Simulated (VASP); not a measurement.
# SbRu (Fm-3m) in VASP: further runs

Runs on SbRu. Level: PBE. Tasks: single point.

Program: VASP 6.6.1. These are calculated values, not measurements. Logs are shortened: lines on timing, memory, paths and dates and some standing lists are left out, and cuts for length are marked.

### 1 The cell of the first run

Symmetry: Fm-3m, No. 225, cubic system. Conventional cell: a = 5.385 Å, b = 5.385 Å, c = 5.385 Å, α = 90.00°, β = 90.00°, γ = 90.00°. Ru (site symmetry m-3m) has 6 Sb at 2.69 Å within 3.6 Å. Sb (site symmetry m-3m) has 6 Ru at 2.69 Å within 3.6 Å.

### 2 Single point, PBE

The input, INCAR:

```
SYSTEM = SbRu
  ALGO = Normal
  EDIFF = 1E-6
  ENCUT = 500
  GGA = PE
  GGA_COMPAT = .False.
  ISIF = 2
  ISMEAR = -5
  LASPH = .True.
  LCHARG = .False.
  LREAL = .False.
  LWAVE = .False.
  NBANDS = 16
  NELM = 120
  PREC = Accurate
  SIGMA = 0.1
```

The input, KPOINTS:

```
k-points
0
Gamma
  12 12 12
  0 0 0
```

The input, POSCAR:

```
SbRu
1.0
    0.0000000000      2.6923224607      2.6923224607
    2.6923224607      0.0000000000      2.6923224607
    2.6923224607      2.6923224607      0.0000000000
Ru Sb
1 1
Direct
    0.5000000000      0.5000000000      0.5000000000
    0.0000000000      0.0000000000      0.0000000000
```

Potentials or basis: VASP PAW PBE potentials, release 64 (Ru_pv, Sb).

On the command line:

```console
cat potpaw_PBE.64/Ru_pv/POTCAR potpaw_PBE.64/Sb/POTCAR > POTCAR
mpirun -np 1 vasp_std > vasp.out
```

OUTCAR:

```text
SYSTEM = SbRu
   EDIFF = 1E-6
   ENCUT = 500
   GGA = PE
   ISIF = 2
   ISMEAR = -5
   LASPH = .True.
   LREAL = .False.
   NELM = 120
   PREC = Accurate

 ion  position               nearest neighbor table
   1  0.500  0.500  0.500-   2 2.69   2 2.69   2 2.69   2 2.69   2 2.69   2 2.69
   2  0.000  0.000  0.000-   1 2.69   1 2.69   1 2.69   1 2.69   1 2.69   1 2.69

  LATTYP: Found a face centered cubic cell.
 ALAT       =     5.3846449214

  Lattice vectors:

 A1 = (   0.0000000000,   2.6923224607,   2.6923224607)
 A2 = (   2.6923224607,   0.0000000000,   2.6923224607)
 A3 = (   2.6923224607,   2.6923224607,   0.0000000000)

Analysis of symmetry for initial positions (statically):
=====================================================================
 Subroutine PRICEL returns:
 Original cell was already a primitive cell.

 Routine SETGRP: Setting up the symmetry group for a
 face centered cubic supercell.

 Subroutine GETGRP returns: Found 48 space group operations
 (whereof 48 operations were pure point group operations)
 out of a pool of 48 trial point group operations.

The static configuration has the point symmetry O_h .

Analysis of symmetry for dynamics (positions and initial velocities):
=====================================================================
 Subroutine PRICEL returns:
 Original cell was already a primitive cell.

 Routine SETGRP: Setting up the symmetry group for a
 face centered cubic supercell.

 Subroutine GETGRP returns: Found 48 space group operations
 (whereof 48 operations were pure point group operations)
 out of a pool of 48 trial point group operations.

The dynamic configuration has the point symmetry O_h .

 Subroutine INISYM returns: Found 48 space group operations
 (whereof 48 operations are pure point group operations),
 and found     1 'primitive' translations

----------------------------------------------------------------------------------------

                                     Primitive cell

  volume of cell :      39.0311

  direct lattice vectors                    reciprocal lattice vectors
     0.000000000  2.692322461  2.692322461    -0.185713267  0.185713267  0.185713267
     2.692322461  0.000000000  2.692322461     0.185713267 -0.185713267  0.185713267
     2.692322461  2.692322461  0.000000000     0.185713267  0.185713267 -0.185713267

  length of vectors
     3.807518938  3.807518938  3.807518938     0.321664814  0.321664814  0.321664814
[... 82 lines left out ...]
   NELM   =    120;   NELMIN=  2; NELMDL= -5     # of ELM steps
   EDIFF  = 0.1E-05   stopping-criterion for ELM
   LREAL  =      F    real-space projection
   EDIFFG = 0.1E-04   stopping-criterion for IOM
   NSW    =      0    number of steps for IOM
   IBRION =     -1    ionic relax: 0-MD 1-quasi-New 2-CG
   NFREE  =      0    steps in history (QN), initial steepest desc. (CG)
   ISIF   =      2    stress and relaxation
   ISYM   =      2    0-nonsym 1-usesym 2-fastsym
   POTIM  = 0.5000    time-step for ionic-motion
   TEBEG  =    0.0;   TEEND  =   0.0 temperature during run
   PSTRESS=    0.0 pullay stress
   NELECT =      19.0000    total number of electrons
   NUPDOWN=      -1.0000    fix difference up-down
   EMIN   =  10.00;   EMAX   =-10.00  energy-range for DOS
   EFERMI =   0.00;   METHOD = LEGACY
   ISMEAR =    -5;   SIGMA  =   0.10  broadening in eV -4-tet -1-fermi 0-gaus
   EFERMI_NEDOS =   21; number of points for ismear=-14 and -15
   IALGO  =     38    algorithm
   IMIX   =      4    mixing-type and parameters
     AMIX     =   0.40;   BMIX     =  1.00
     AMIX_MAG =   1.60;   BMIX_MAG =  1.00
  volume/ion in A,a.u.               =      19.52       131.70
  Fermi-wavevector in a.u.,A,eV,Ry     =   1.287821  2.433629 22.565043  1.658484
  Thomas-Fermi vector in A             =   2.419812
   LORBIT       =      0    0 simple, 1 ext, 2 COOP (PROOUT), +10 PAW based schemes
   GGA     = PE    functional components
   LHFCALC =     F    Hartree Fock is set to
   AEXX    =    0.0000 exact exchange contribution
   IVDW    =     0    specifies the selected vdW correction
   LEPSILON=     F    determine dielectric tensor
   LRPA    =     F    only Hartree local field effects (RPA)
 non-spin polarized calculation
 Fermi weights with tetrahedron method with Bloechl corrections
  energy-cutoff  :      500.00
  volume of cell :       39.03
 maximum number of plane-waves:      1004
   NGX = 13   NGY = 13   NGZ = 13

 number of electron      18.9999993 magnetization

 Free energy of the ion-electron system (eV)
  ---------------------------------------------------
  ext. energy  EPLUGINS =         0.00000000
  ---------------------------------------------------
  free energy    TOTEN  =       -12.56188939 eV

  energy without entropy =      -12.56188939  energy(sigma->0) =      -12.56188939

 E-fermi :  10.0781     XC(G=0): -11.6890

 val. band max:       10.0536584024   @ k =  -0.3333   0.3333   0.0833
 cond. band min:      10.0735038473   @ k =   0.4167   0.1667   0.0000
 fundamental gap:      0.0198454449
 Fermi energy:        10.0781007104

 k-point     1 :       0.0000    0.0000    0.0000
  band No.  band energies     occupation
      1     -31.8868      2.00000
      2     -31.8868      2.00000
      3     -31.8868      2.00000
      4      -1.9939      2.00000
      5       8.2147      2.00000
      6       8.2147      2.00000
[... 433 lines left out ...]
      3     -31.8876      2.00000
      4       0.6084      2.00000
      5       4.2563      2.00000
      6       6.2571      2.00000
[... 8 lines left out ...]
     15      18.8573      0.00000
     16      21.8531      0.00000

 [... further k-points ...]

------------------------ aborting loop because EDIFF is reached ----------------------------------------

  FORCE on cell =-STRESS in cart. coord.  units (eV):
  Direction    XX          YY          ZZ          XY          YZ          ZX
  --------------------------------------------------------------------------------------
  -------------------------------------------------------------------------------------
  Total       -0.0853612     -0.0853612     -0.0853612     -0.0000000     -0.0000000      0.0000000
  in kB       -3.5039661     -3.5039661     -3.5039661     -0.0000000     -0.0000000      0.0000000
  external PRESSURE =      -3.5039661 kB  Pullay stress =       0.0000000 kB

 VOLUME and BASIS-vectors are now :
 -----------------------------------------------------------------------------
  energy-cutoff  :      500.00
  volume of cell :       39.03
      direct lattice vectors                 reciprocal lattice vectors
     0.000000000  2.692322461  2.692322461    -0.185713267  0.185713267  0.185713267
     2.692322461  0.000000000  2.692322461     0.185713267 -0.185713267  0.185713267
     2.692322461  2.692322461  0.000000000     0.185713267  0.185713267 -0.185713267

 POSITION                                       TOTAL-FORCE (eV/Angst)
 -----------------------------------------------------------------------------------
      2.69232      2.69232      2.69232         0.000000     -0.000000     -0.000000
      0.00000      0.00000      0.00000        -0.000000      0.000000      0.000000
 -----------------------------------------------------------------------------------
    total drift:                                0.000000      0.000000      0.000000

  FREE ENERGIE OF THE ION-ELECTRON SYSTEM (eV)
  ---------------------------------------------------
  free  energy   TOTEN  =       -12.5618893911 eV

  energy  without entropy=      -12.5618893911  energy(sigma->0) =      -12.56188939
```

OSZICAR:

```text
N       E                     dE             d eps       ncg     rms          rms(c)
DAV:   1     0.132425870397E+03    0.13243E+03   -0.98733E+03  2376   0.103E+03
DAV:   2    -0.102639835959E+02   -0.14269E+03   -0.13858E+03  2776   0.297E+02
DAV:   3    -0.126524106508E+02   -0.23884E+01   -0.23749E+01  2768   0.424E+01
DAV:   4    -0.126786656495E+02   -0.26255E-01   -0.26241E-01  3040   0.453E+00
DAV:   5    -0.126793449617E+02   -0.67931E-03   -0.67916E-03  2872   0.698E-01    0.811E+00
DAV:   6    -0.125925515399E+02    0.86793E-01   -0.29733E-01  2520   0.565E+00    0.365E+00
DAV:   7    -0.125715793503E+02    0.20972E-01   -0.68959E-02  2472   0.257E+00    0.265E+00
DAV:   8    -0.125620275993E+02    0.95518E-02   -0.40006E-02  2784   0.191E+00    0.202E-01
DAV:   9    -0.125618687087E+02    0.15889E-03   -0.82212E-04  2672   0.230E-01    0.803E-02
DAV:  10    -0.125618945593E+02   -0.25851E-04   -0.73949E-05  3248   0.798E-02    0.115E-02
DAV:  11    -0.125618881908E+02    0.63685E-05   -0.38581E-06  2688   0.207E-02    0.551E-03
DAV:  12    -0.125618892041E+02   -0.10133E-05   -0.34739E-07  2328   0.535E-03    0.137E-03
DAV:  13    -0.125618893911E+02   -0.18703E-06   -0.52108E-08  1792   0.156E-03
   1 F= -.12561889E+02 E0= -.12561889E+02  d E =0.000000E+00
```

stdout:

```text
POSCAR found type information on POSCAR RuSb
 POSCAR found :  2 types and       2 ions
 scaLAPACK will be used
 LDA part: xc-table for (Slater+PW92), standard interpolation
 POSCAR, INCAR and KPOINTS ok, starting setup
 FFT: planning ... GRIDC
 FFT: planning ... GRID_SOFT
 FFT: planning ... GRID
 WAVECAR not read
 entering main loop
 -----------------------------------------------------------------------------
|                                                                             |
|           W    W    AA    RRRRR   N    N  II  N    N   GGGG   !!!           |
|           W    W   A  A   R    R  NN   N  II  NN   N  G    G  !!!           |
|           W    W  A    A  R    R  N N  N  II  N N  N  G       !!!           |
|           W WW W  AAAAAA  RRRRR   N  N N  II  N  N N  G  GGG   !            |
|           WW  WW  A    A  R   R   N   NN  II  N   NN  G    G                |
|           W    W  A    A  R    R  N    N  II  N    N   GGGG   !!!           |
|                                                                             |
|     Tetrahedron method does not include variations of the Fermi             |
|     occupations, so forces and stress will be inaccurate. We suggest        |
|     using a different smearing scheme ISMEAR = 1 or 2 for metals in         |
|     relaxations.                                                            |
|                                                                             |
 -----------------------------------------------------------------------------
```

It took 30 s on 1 thread of Intel Xeon 8481C, shared host; peak memory 0.19 GiB.

What came out:

* Free energy: -12.5619 eV
* Pressure: -0.4 GPa
* Band gap on the k mesh: zero (an odd number of electrons rules out a gap without spin polarisation)

Levels at points of the mesh, in eV from the Fermi level:
```tsv
k point	band 5	band 6	band 7	band 8	band 9	band 10	band 11	band 12	band 13	band 14
(0.00, 0.00, 0.00)	-1.86	-1.86	-1.86	-1.63	-1.63	1.76	1.76	1.76	7.45	7.92
(0.50, 0.00, 0.00)	-6.29	-3.75	-3.75	-0.85	-0.85	-0.11	4.64	5.85	5.85	6.61
(0.50, 0.50, 0.00)	-4.56	-2.93	-1.13	-1.10	-1.10	-0.42	-0.42	0.76	3.63	8.13
```

Caveat: spin-orbit coupling is left out, which moves the levels of the heavy elements; an odd number of electrons without spin polarisation forces a metal; a magnetic or distorted state may lie lower; tetrahedron occupations give inexact forces and stress in metals.

(Part 1 of 2 ends here.)

The gap in the log of VASP goes by the Fermi energy; the results here count the filled bands.